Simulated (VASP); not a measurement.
All values below come from PBEsol GGA, VASP's PBE PAW potentials (set 64) (plane waves; VASP 6.6.1).

Gaps are without spin-orbit coupling.

volume per atom: 25.83 Å³/atom
band gap (over mesh and band path): 2.49 eV
smallest direct gap (over mesh and band path): 2.49 eV
Hill bulk modulus: 15.0 GPa
Hill shear modulus: 11.9 GPa

Q: Which relaxed crystal gives these values?
A. HgTe, P3_221 (154)
B. Li2Se, Fm-3m (225)
C. CsH, Pm-3m (221)
D. ZnSiP2, I-42d (122)

A: C, CsH, Pm-3m (221)
